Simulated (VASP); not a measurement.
# A VASP study of MgW (LDA): structure first, properties next, part 2 of 4

Aim: relax MgW, then compute properties on the relaxed cell. The cell is invented: it takes the structure of a Materials Project entry for MgZr (space group 187 there), with some of its atoms replaced by other elements, volume scaled by an estimate. It may not be a known or stable phase. Left out of this account: 1 further run (elastic: elastic constants of a metal on too coarse a mesh).

VASP 6.6.1, plane waves and PAW; the level of theory is named at each step.

Still holding for the runs below: The k-mesh is coarse for a metal.

So far. Step 2 (Full relaxation (LDA)): It ends with forces that vanish by symmetry and a pressure of 0.00 GPa. The relaxed cell has a = 2.800, c = 4.793 Å (conventional setting).

## (3) Second relaxation

Level of this step: LDA; plane waves and PAW (W, Mg); invented cell (VASP).

The basis stayed that of the start cell while the cell moved. A rerun from the cell reached resets it; the error of the finite cutoff stays. The mesh changes with the cell too.

INCAR

```
SYSTEM = MgW
PREC = Accurate
ENCUT = 400
EDIFF = 1E-06
NELM = 100
ISMEAR = -1
SIGMA = 0.05
LREAL = .FALSE.
ALGO = Normal
GGA = CA
LORBIT = 11
LWAVE = .FALSE.
LCHARG = .FALSE.
IBRION = 2
NSW = 60
ISIF = 3
EDIFFG = -0.01
```

POSCAR

```
MgW
1.0
    2.8000309560     -0.0000000252      0.0000000000
   -1.4000150206      2.4248977699      0.0000000000
    0.0000000000      0.0000000000      4.7928605252
W Mg
1 1
Direct
    0.6666666700      0.3333333300      0.5000000000
    0.0000000000      0.0000000000      0.0000000000
```

KPOINTS

```
Automatic mesh
0
Gamma
11 11 6
0 0 0
```

PAW data sets: W and Mg (LDA family, release 64).

Started as:

```bash
$ mpirun -np 1 vasp_std
```

Output:

```text
[... set-up lines as in an earlier step ...]
 entering main loop
       N       E                     dE             d eps       ncg     rms          rms(c)
DAV:   1     0.480428201470E+01    0.48043E+01   -0.31571E+03  1072   0.656E+02
DAV:   2    -0.154371750202E+02   -0.20241E+02   -0.19674E+02  1656   0.113E+02
DAV:   3    -0.157697147728E+02   -0.33254E+00   -0.30863E+00  1064   0.152E+01
DAV:   4    -0.157717227105E+02   -0.20079E-02   -0.20076E-02  1528   0.994E-01
DAV:   5    -0.157717258064E+02   -0.30959E-05   -0.30956E-05  1112   0.239E-02    0.166E+01
DAV:   6    -0.151862167796E+02    0.58551E+00   -0.11383E+00  1304   0.645E+00    0.734E+00
DAV:   7    -0.150190029150E+02    0.16721E+00   -0.30678E-01  1144   0.356E+00    0.142E+00
DAV:   8    -0.150103961575E+02    0.86068E-02   -0.16145E-02  1432   0.971E-01    0.198E-01
DAV:   9    -0.150092415921E+02    0.11546E-02   -0.24750E-03  1160   0.273E-01    0.497E-02
DAV:  10    -0.150091973915E+02    0.44201E-04   -0.27938E-04  1304   0.107E-01    0.381E-02
DAV:  11    -0.150091909998E+02    0.63917E-05   -0.43602E-05  1336   0.331E-02    0.326E-03
DAV:  12    -0.150091908082E+02    0.19161E-06   -0.10107E-06   616   0.705E-03
   1 F= -.15009191E+02 E0= -.15001858E+02  d E =-.150092E+02
 curvature:   0.00 expect dE= 0.000E+00 dE for cont linesearch  0.000E+00
 trial: gam= 0.00000 g(F)=  0.161E-46 g(S)=  0.601E-02 ort = 0.000E+00 (trialstep = 0.100E+01)
 search vector abs. value=  0.601E-02
 bond charge predicted
       N       E                     dE             d eps       ncg     rms          rms(c)
DAV:   1    -0.150165405203E+02   -0.73495E-02   -0.29738E-01  1072   0.429E+00    0.400E-01
DAV:   2    -0.150112388465E+02    0.53017E-02   -0.23239E-02  1312   0.832E-01    0.315E-01
DAV:   3    -0.150106701081E+02    0.56874E-03   -0.11256E-03  1112   0.224E-01    0.122E-01
DAV:   4    -0.150105645658E+02    0.10554E-03   -0.33451E-04  1264   0.111E-01    0.149E-02
DAV:   5    -0.150105630876E+02    0.14782E-05   -0.11943E-05  1192   0.260E-02    0.283E-03
DAV:   6    -0.150105629470E+02    0.14059E-06   -0.96660E-07   688   0.518E-03
   2 F= -.15010563E+02 E0= -.15003666E+02  d E =-.137214E-02
[...]
3 F= -.15011146E+02 E0= -.15004054E+02  d E =-.195518E-02
[...]
4 F= -.15011152E+02 E0= -.15004041E+02  d E =-.599796E-05
 trial-energy change:   -0.000006  1 .order   -0.000010   -0.000481    0.000462
 step:   0.4746(harm=  0.4746)  dis= 0.00000  next Energy=   -15.011269 (dE=-0.123E-03)
 bond charge predicted
       N       E                     dE             d eps       ncg     rms          rms(c)
DAV:   1    -0.150114875563E+02   -0.33566E-03   -0.53190E-03  1136   0.552E-01    0.122E-01
DAV:   2    -0.150112751931E+02    0.21236E-03   -0.16104E-03  1216   0.204E-01    0.210E-02
DAV:   3    -0.150112676379E+02    0.75552E-05   -0.44600E-05  1064   0.437E-02    0.157E-02
DAV:   4    -0.150112658240E+02    0.18139E-05   -0.49771E-06  1280   0.140E-02    0.129E-03
DAV:   5    -0.150112658359E+02   -0.11930E-07   -0.22347E-07   536   0.347E-03
   5 F= -.15011266E+02 E0= -.15004163E+02  d E =-.119844E-03
 curvature:  -0.26 expect dE=-0.237E-07 dE for cont linesearch -0.116E-07
 trial: gam= 0.00000 g(F)=  0.195E-46 g(S)=  0.923E-07 ort =-0.503E-05 (trialstep = 0.839E+00)
 search vector abs. value=  0.924E-07
 reached required accuracy - stopping structural energy minimisation
```

Elapsed: 48 s, on 1 MPI rank of AMD EPYC 7R43, shared host; peak memory 0.1 GiB.

From OUTCAR (step 3):

```text
  LATTYP: Found a hexagonal cell.
 ALAT       =     2.8000309560
 C/A-ratio  =     1.7117169776

The static configuration has the point symmetry D_3h.

 Found     64 irreducible k-points:

   k-points           NKPTS =     64   k-points in BZ     NKDIM =     64   number of bands    NBANDS=      8

   dimension x,y,z NGX =    18 NGY =   18 NGZ =   32
   dimension x,y,z NGXF=    36 NGYF=   36 NGZF=   64

   ENCUT  =  400.0 eV  29.40 Ry    5.42 a.u.   4.57  4.57  7.82*2*pi/ulx,y,z

   NELECT =       8.0000    total number of electrons

 E-fermi :   5.4722

 k-point     1 :       0.0000    0.0000    0.0000
  band No.  band energies     occupation
      1      -2.9750      2.00000
      2       0.9909      2.00000
      3       4.3829      2.00000
      4       5.4701      1.02177
      5       5.4701      1.02172
      6       8.4917      0.00000
      7       8.4917      0.00000
      8       9.4167      0.00000

 k-point     2 :       0.0909    0.0000    0.0000
  band No.  band energies     occupation
      1      -2.6980      2.00000
      2       1.2773      2.00000
      3       4.1783      2.00000
      4       5.1564      1.99639
      5       5.7839      0.00391
      6       8.3718      0.00000
      7       8.6160      0.00000
      8       9.5088      0.00000

  Total       -0.0013067     -0.0013067     -0.0006401     -0.0000000      0.0000000      0.0000000
  in kB       -0.0643609     -0.0643609     -0.0315303     -0.0000000      0.0000000      0.0000000
  external PRESSURE =      -0.0534174 kB  Pullay stress =       0.0000000 kB

  energy-cutoff  :      400.00
  volume of cell :       32.53
      direct lattice vectors                 reciprocal lattice vectors
     2.789956798 -0.000000027  0.000000000     0.358428491  0.206938733  0.000000000
    -1.394977945  2.416173296  0.000000000     0.000000004  0.413877600  0.000000000
    -0.000000000 -0.000000000  4.825308687    -0.000000000 -0.000000000  0.207240627

 POSITION                                       TOTAL-FORCE (eV/Angst)
 -----------------------------------------------------------------------------------
      1.39498      0.80539      2.41265         0.000000     -0.000000      0.000000
      0.00000      0.00000      0.00000        -0.000000      0.000000      0.000000
 -----------------------------------------------------------------------------------
    total drift:                               -0.000000     -0.000000     -0.000000

  FREE ENERGIE OF THE ION-ELECTRON SYSTEM (eV)
  ---------------------------------------------------
  free  energy   TOTEN  =       -15.0112658359 eV

  energy  without entropy=      -14.9970597219  energy(sigma->0) =      -15.00416278

 total charge
# of ion       s       p       d       tot
------------------------------------------
    1        0.684   0.567   4.109   5.360
    2        0.233   0.212   0.036   0.481
--------------------------------------------------
tot          0.917   0.778   4.145   5.841

[... 2 parts as in an earlier step ...]

[... 7 further parts left out ...]
```

CONTCAR:

```
MgW
   1.00000000000000
     2.7899567979234727   -0.0000000269232242    0.0000000000000000
    -1.3949779447782789    2.4161732959129245    0.0000000000000000
    -0.0000000000000000   -0.0000000000000000    4.8253086867137904
  W               Mg
     1     1
Direct
     0.6666666699999979    0.3333333300000021    0.5000000000000000
     0.0000000000000000    0.0000000000000000    0.0000000000000000
```

Step by step:

```csv
step,energy less that of the first step (eV),largest force (eV/Å),pressure (GPa),volume (Å³)
1,0.0000,0.0000,-0.32,32.54
2,-0.0014,0.0000,0.81,32.39
3,-0.0020,0.0000,0.40,32.44
4,-0.0020,0.0000,-0.39,32.61
5,-0.0021,0.0000,-0.01,32.53
```

```csv
"conventional cell, symmetrised",before,after,change
a (Å),2.800,2.790,-0.4 %
b (Å),2.800,2.790,-0.4 %
c (Å),4.793,4.825,+0.7 %
volume (Å³/atom),16.27,16.26,-0.0 %
```

The relaxed structure:

```
W Mg
1.0
     2.78996    0.00000    0.00000
    -1.39498    2.41617    0.00000
     0.00000    0.00000    4.82531
W Mg
1 1
Direct
  0.66667 0.33333 0.50000
  0.00000 0.00000 0.00000
```

This step gave:

- irreducible k-points: 64
- free energy (TOTEN): -15.01 eV
- energy at zero smearing: -15.00 eV
- Fermi energy: 5.472 eV
- pressure: -0.005342 GPa
- SCF cycles over all ionic steps: 33

It ends with forces that vanish by symmetry and a pressure of -0.01 GPa. The volume moved by only 0.05 %, so the volume is settled.

## (4) Density, ELF and potential (LDA)

A single point on the relaxed cell gives a clean self-consistent state, with density, ELF and potential written out.

INCAR, as its differences from that of step 3:

```diff
@@ -12,6 +12,5 @@
 LWAVE = .FALSE.
-LCHARG = .FALSE.
-IBRION = 2
-NSW = 60
-ISIF = 3
-EDIFFG = -0.01
+LCHARG = .TRUE.
+ISIF = 2
+LELF = .TRUE.
+LVHAR = .TRUE.
```

POSCAR

```
MgW
1.0
    2.7899567979     -0.0000000269      0.0000000000
   -1.3949779448      2.4161732959      0.0000000000
    0.0000000000      0.0000000000      4.8253086867
W Mg
1 1
Direct
    0.6666666700      0.3333333300      0.5000000000
    0.0000000000      0.0000000000      0.0000000000
```

KPOINTS is that of step 3.

Started as:

```bash
$ mpirun -np 1 vasp_std
```

Output:

```text
[... set-up lines as in an earlier step ...]
 entering main loop
       N       E                     dE             d eps       ncg     rms          rms(c)
DAV:   1     0.435969705021E+01    0.43597E+01   -0.31243E+03  1088   0.653E+02
DAV:   2    -0.154624269556E+02   -0.19822E+02   -0.19292E+02  1608   0.112E+02
DAV:   3    -0.157645100909E+02   -0.30208E+00   -0.30084E+00  1136   0.152E+01
DAV:   4    -0.157660917708E+02   -0.15817E-02   -0.15816E-02  1488   0.867E-01
DAV:   5    -0.157660924364E+02   -0.66561E-06   -0.66531E-06  1160   0.185E-02    0.167E+01
DAV:   6    -0.151890650560E+02    0.57703E+00   -0.10832E+00  1312   0.632E+00    0.745E+00
DAV:   7    -0.150205330163E+02    0.16853E+00   -0.31380E-01  1128   0.358E+00    0.140E+00
DAV:   8    -0.150124556092E+02    0.80774E-02   -0.15955E-02  1432   0.974E-01    0.197E-01
DAV:   9    -0.150113260312E+02    0.11296E-02   -0.24748E-03  1136   0.270E-01    0.520E-02
DAV:  10    -0.150112797026E+02    0.46329E-04   -0.30395E-04  1296   0.109E-01    0.381E-02
DAV:  11    -0.150112729410E+02    0.67616E-05   -0.46802E-05  1312   0.342E-02    0.335E-03
DAV:  12    -0.150112727483E+02    0.19264E-06   -0.11077E-06   680   0.741E-03
   1 F= -.15011273E+02 E0= -.15004170E+02  d E =-.142054E-01
```

It took 25 s on 1 MPI rank; peak memory 0.1 GiB.

From OUTCAR (step 4):

```text
  LATTYP: Found a hexagonal cell.
 ALAT       =     2.7899567979
 C/A-ratio  =     1.7295281025

The static configuration has the point symmetry D_3h.

 Found     64 irreducible k-points:

   ENCUT  =  400.0 eV  29.40 Ry    5.42 a.u.   4.55  4.55  7.87*2*pi/ulx,y,z

   NELECT =       8.0000    total number of electrons

 E-fermi :   5.4723

 k-point     1 :       0.0000    0.0000    0.0000
  band No.  band energies     occupation
      1      -2.9749      2.00000
      2       0.9910      2.00000
      3       4.3830      2.00000
      4       5.4701      1.02190
      5       5.4701      1.02186
      6       8.4918      0.00000
      7       8.4918      0.00000
      8       9.4168      0.00000

 k-point     2 :       0.0909   -0.0000    0.0000
  band No.  band energies     occupation
      1      -2.6979      2.00000
      2       1.2774      2.00000
      3       4.1784      2.00000
      4       5.1565      1.99639
      5       5.7840      0.00392
      6       8.3719      0.00000
      7       8.6161      0.00000
      8       9.5090      0.00000

  Total       -0.0025809     -0.0025809     -0.0007700     -0.0000000     -0.0000000      0.0000000
  in kB       -0.1271268     -0.1271268     -0.0379249     -0.0000000     -0.0000000      0.0000000
  external PRESSURE =      -0.0973929 kB  Pullay stress =       0.0000000 kB

  energy-cutoff  :      400.00
  volume of cell :       32.53
      direct lattice vectors                 reciprocal lattice vectors
     2.789956798 -0.000000027  0.000000000     0.358428491  0.206938733  0.000000000
    -1.394977945  2.416173296  0.000000000     0.000000004  0.413877600  0.000000000
     0.000000000  0.000000000  4.825308687     0.000000000  0.000000000  0.207240627

  FREE ENERGIE OF THE ION-ELECTRON SYSTEM (eV)
  ---------------------------------------------------
  free  energy   TOTEN  =       -15.0112727483 eV

  energy  without entropy=      -14.9970673819  energy(sigma->0) =      -15.00417007

 total charge
# of ion       s       p       d       tot
------------------------------------------
    1        0.684   0.567   4.109   5.360
    2        0.233   0.212   0.036   0.481
--------------------------------------------------
tot          0.918   0.778   4.145   5.841

[... 4 parts as in an earlier step ...]

[... 7 further parts left out ...]
```

This step gave:

| Property | Result |
| --- | --- |
| SCF cycles | 12 |
| pressure | -0.009739 GPa |

Valence electrons inside each PAW sphere by angular momentum. Sphere charges, by row:

```csv
atom,s (e),p (e),d (e),tot (e)
W1,0.684,0.567,4.109,5.36
Mg2,0.233,0.212,0.036,0.481
```

Valence density in the ac plane at fractional y = 0.000, with atoms of Mg within 0.2 Å of it. It is the smooth field of the valence electrons, not physical close to the nuclei.

Ten even steps from '_' (0.03 e/Å³) to '@' (0.60 e/Å³):
```
__________..........________
________..............______
______..................____
..........::::::::::........
..::::::::::::::::::::::::::
::::::::::::::::::::::::::::
----------------------------
------------======----------
==============++============
======++++**********++++====
++++++****##%%%%%%##****++++
++++++**##%%@@@@@@%%##**++++
++++++**##%%@@@@@@%%##**++++
++++++****##%%%%%%##****++++
======++++**********++++====
==============++============
------------======----------
----------------------------
::::::::::::::::::::::::::::
..::::::::::::::::::::::::::
..........::::::::::........
______..................____
________..............______
__________..........________
__________..........________
```
Columns run along a (2.8 Å), rows up along c (4.8 Å). Atoms in or near the plane, at fractional coordinates: Mg at (0.00, 0.00).

ELF in the ac plane at fractional y = 0.000, with atoms of Mg within 0.2 Å of it. It is the smooth field of the valence electrons, not physical close to the nuclei.

Ten even steps from '0' (0.00) to '9' (0.62):
```
00013577753100
00024678764200
11246788876421
44567888887654
77777777777777
99887766677889
99876544456789
99865433345689
99864322234689
99754322234579
98764332334678
98765433345678
98765433345678
98764332334678
99754322234579
99864322234689
99865433345689
99876544456789
99887766677889
77777777777777
44567888887654
11246788876421
00024678764200
00013577753100
00002577752000
```
Columns run along a (2.8 Å), rows up along c (4.8 Å). Atoms in or near the plane, at fractional coordinates: Mg at (0.00, 0.00).

Electrostatic potential energy in the ac plane at fractional y = 0.000, with atoms of Mg within 0.2 Å of it. With pseudopotentials it is smooth inside the atoms' cores, unlike the true potential.

Values in eV, 24 rows by 14 columns, each cell a mean:
```
-24 -24 -23 -19 -11  -5  -2  -1  -2  -5 -11 -19 -23 -24
-23 -23 -20 -15  -8  -4  -1  -1  -1  -4  -8 -15 -20 -23
-19 -18 -15 -10  -5  -2   0   0   0  -2  -5 -10 -15 -18
-11 -11  -8  -5  -2   0   1   1   1   0  -2  -5  -8 -11
 -5  -4  -3  -2  -1   0   1   1   1   0  -1  -2  -3  -4
 -1  -1   0   0   0   0   0   0   0   0   0   0   0  -1
  1   1   1   0  -1  -2  -2  -3  -2  -2  -1   0   1   1
  1   1   1  -1  -3  -5  -6  -7  -6  -5  -3  -1   1   1
  1   1   0  -2  -5  -9 -11 -11 -11  -9  -6  -2   0   1
  1   1  -1  -4  -8 -12 -14 -15 -14 -12  -8  -4  -1   1
  1   0  -2  -6 -10 -14 -16 -17 -16 -14 -10  -6  -2   0
  1   0  -2  -6 -11 -15 -17 -18 -17 -15 -11  -6  -2   0
  1   0  -2  -6 -10 -14 -16 -17 -16 -14 -10  -6  -2   0
  1   1  -1  -4  -9 -12 -14 -15 -14 -12  -8  -4  -1   1
  1   1   0  -2  -6  -9 -11 -12 -11  -9  -6  -2   0   1
  1   1   1  -1  -3  -5  -6  -7  -6  -5  -3  -1   1   1
  1   1   1   0  -1  -2  -2  -3  -2  -2  -1   0   1   1
 -1  -1   0   0   0   0   0   0   0   0   0   0   0  -1
 -4  -4  -3  -2  -1   0   1   1   1   0  -1  -2  -3  -4
-11 -10  -8  -5  -2   0   1   1   1   0  -2  -5  -8 -10
-19 -18 -15 -10  -5  -2   0   0   0  -2  -5 -10 -15 -18
-23 -22 -20 -15  -8  -4  -1  -1  -1  -4  -8 -15 -20 -22
-24 -24 -23 -18 -11  -5  -2  -1  -2  -5 -11 -18 -23 -24
-24 -24 -24 -20 -12  -6  -3  -1  -3  -6 -12 -20 -24 -24
```
Columns run along a (2.8 Å; values clipped at the 3rd and 97th percentile), rows up along c (4.8 Å). Atoms in or near the plane, at fractional coordinates: Mg at (0.00, 0.00).

In this run the pressure is -0.01 GPa, small enough to go on.

(Part 2 of 4 ends here.)

[Lines on the potential files, build, host, timing and source positions are cut from VASP's logs without a mark.]

[Logs are printed without paths, hosts, clocks, repeated set-up lines and the standing remarks that a program may print on its own settings, such as how far it seeks lower states.]

[Hosts, paths, dates, database ids (printed as entryN), source tags and the programs' standing remarks are cut or masked in the printed files.]

[A measured line is paired with the nearest computed mode of its activity, which favours agreement.]

[In band tables of VASP the shares of atoms and orbitals are scaled to a sum of 1 inside the atoms' spheres.]
